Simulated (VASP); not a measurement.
Output of a VASP run:

File OSZICAR:
```
       N       E                     dE             d eps       ncg     rms          rms(c)
DAV:   1     0.115303760945E+03    0.11530E+03   -0.94940E+03  1500   0.125E+03
DAV:   2    -0.368740227764E+01   -0.11899E+03   -0.11639E+03  1956   0.215E+02
DAV:   3    -0.792870732175E+01   -0.42413E+01   -0.42071E+01  1808   0.443E+01
DAV:   4    -0.798260213994E+01   -0.53895E-01   -0.53860E-01  1919   0.533E+00
DAV:   5    -0.798354561801E+01   -0.94348E-03   -0.94346E-03  1871   0.599E-01    0.134E+01
DAV:   6    -0.772869930285E+01    0.25485E+00   -0.24796E+00  1528   0.145E+01    0.895E+00
DAV:   7    -0.762484421370E+01    0.10386E+00   -0.61159E-01  1521   0.798E+00    0.382E+00
DAV:   8    -0.760247748847E+01    0.22367E-01   -0.64873E-02  1570   0.227E+00    0.981E-01
DAV:   9    -0.760056999950E+01    0.19075E-02   -0.96806E-03  1696   0.921E-01    0.397E-01
DAV:  10    -0.760069910481E+01   -0.12911E-03   -0.12748E-03  1717   0.258E-01    0.806E-02
DAV:  11    -0.760068484023E+01    0.14265E-04   -0.16136E-04  1773   0.108E-01    0.587E-02
DAV:  12    -0.760068634564E+01   -0.15054E-05   -0.96385E-06  1689   0.224E-02    0.364E-02
DAV:  13    -0.760068493985E+01    0.14058E-05   -0.52955E-06  1633   0.184E-02    0.743E-03
DAV:  14    -0.760068460694E+01    0.33291E-06   -0.14899E-06   799   0.102E-02
   1 F= -.76006846E+01 E0= -.76009749E+01  d E =-.760068E+01
       N       E                     dE             d eps       ncg     rms          rms(c)
DAV:   1    -0.822496697412E+01   -0.62428E+00   -0.11728E+01  1563   0.301E+01    0.552E+00
DAV:   2    -0.773234257159E+01    0.49262E+00   -0.33262E+00  1528   0.192E+01    0.364E+00
DAV:   3    -0.760030958133E+01    0.13203E+00   -0.43969E-01  1528   0.654E+00    0.170E+00
DAV:   4    -0.758210060403E+01    0.18209E-01   -0.49512E-02  1598   0.130E+00    0.871E-01
DAV:   5    -0.757680328632E+01    0.52973E-02   -0.19582E-02  1689   0.101E+00    0.745E-01
DAV:   6    -0.757681716101E+01   -0.13875E-04   -0.48639E-03  1563   0.655E-01    0.325E-01
DAV:   7    -0.757663581091E+01    0.18135E-03   -0.61550E-04  1591   0.238E-01    0.172E-01
DAV:   8    -0.757660826033E+01    0.27551E-04   -0.95458E-05  1703   0.587E-02    0.766E-02
DAV:   9    -0.757660668894E+01    0.15714E-05   -0.57183E-06  1703   0.165E-02    0.237E-02
DAV:  10    -0.757660625577E+01    0.43317E-06   -0.68883E-07   785   0.700E-03
   2 F= -.75766063E+01 E0= -.75767249E+01  d E =0.240784E-01
       N       E                     dE             d eps       ncg     rms          rms(c)
DAV:   1    -0.786917569686E+01   -0.29257E+00   -0.44069E+00  1584   0.186E+01    0.335E+00
DAV:   2    -0.769255834853E+01    0.17662E+00   -0.16134E+00  1535   0.121E+01    0.212E+00
DAV:   3    -0.762756554894E+01    0.64993E-01   -0.18481E-01  1528   0.453E+00    0.721E-01
DAV:   4    -0.762056235074E+01    0.70032E-02   -0.34596E-02  1584   0.106E+00    0.258E-01
DAV:   5    -0.761859523701E+01    0.19671E-02   -0.71555E-03  1668   0.696E-01    0.405E-01
DAV:   6    -0.761875220911E+01   -0.15697E-03   -0.67991E-04  1634   0.226E-01    0.247E-01
DAV:   7    -0.761865721816E+01    0.94991E-04   -0.27311E-04  1556   0.159E-01    0.120E-01
DAV:   8    -0.761866009294E+01   -0.28748E-05   -0.29900E-05  1832   0.377E-02    0.216E-02
DAV:   9    -0.761865771173E+01    0.23812E-05   -0.53130E-06  1548   0.213E-02    0.491E-03
DAV:  10    -0.761865758568E+01    0.12604E-06   -0.90588E-07   750   0.645E-03
   3 F= -.76186576E+01 E0= -.76188935E+01  d E =-.179730E-01
```

### OUTCAR
```
------------------------ aborting loop because EDIFF is reached ----------------------------------------
  FORCE on cell =-STRESS in cart. coord.  units (eV):
  Direction    XX          YY          ZZ          XY          YZ          ZX
  --------------------------------------------------------------------------------------
  Total       -0.0133689     -0.0133689     -0.0188987      0.0000000      0.0000000      0.0000000
  in kB       -0.2863124     -0.2863124     -0.4047410      0.0000000      0.0000000      0.0000000
  external PRESSURE =      -0.3257886 kB  Pullay stress =       0.0000000 kB
  volume of cell :       74.81
      direct lattice vectors                 reciprocal lattice vectors
     2.036737044 -3.527731652 -0.000000000     0.245490699 -0.141734137  0.000000000
     2.036737044  3.527731652 -0.000000000     0.245490699  0.141734137  0.000000000
    -0.000000000  0.000000000  5.206003528     0.000000000  0.000000000  0.192085924
  FREE ENERGIE OF THE ION-ELECTRON SYSTEM (eV)
  ---------------------------------------------------
  free  energy   TOTEN  =        -7.6186575857 eV

  energy  without entropy=       -7.6193652012  energy(sigma->0) =       -7.61889346

 reached required accuracy - stopping structural energy minimisation
```
(Selected blocks of OUTCAR.)

POSCAR:
```
PtTe2
1
    2.0183315439    -3.4958524016    -0.0000000000
    2.0183315439     3.4958524016     0.0000000000
    0.0000000000     0.0000000000     5.1716246941
Te Pt
2 1
Direct
  0.3333330000   0.6666670000   0.2614619922
  0.6666670000   0.3333330000   0.7385380078
  0.0000000000   1.0000000000   0.0000000000
```

Task: Reconstruct the remaining input files.

Result: One answer among several that fit: the input of the run itself, optB86b-vdW, plane waves, VASP's PBE PAW potentials (set 64).

### KPOINTS
```
kpoints
0
gamma
8 8 6
```

INCAR:
```
SIGMA = 0.1   ! width (eV)
LCHARG = .FALSE.
PARAM2 = 1.0
ENCUT = 520   ! plane-wave cut-off (eV)
GGA = MK
SYSTEM = PtTe2
LUSE_VDW = .TRUE.
EDIFF = 1E-6   ! SCF stop (eV)
ALGO = Normal
LREAL = .FALSE.   ! projection in real space or not
NSW = 60   ! most ionic steps
ISIF = 3   ! ions, shape and volume
LASPH = .TRUE.   ! aspherical one-centre terms
NELM = 100   ! most electronic steps
IBRION = 2
EDIFFG = -0.02
LMAXMIX = 6   ! l cut-off of mixed one-centre charges
ISMEAR = 1   ! Methfessel-Paxton
PARAM1 = 0.1234
PREC = Accurate
AGGAC = 0.0
LWAVE = .FALSE.
```

POTCAR, in this order: Te Pt (PBE.64 set). Program: vasp_std.

Energy and stress use the plane-wave basis of the starting cell.

The compound is PtTe2 in the 1T layered structure. This run relaxes it. Symmetry was kept, so distortions that lower it aren't found. The start is the result of an earlier pass.
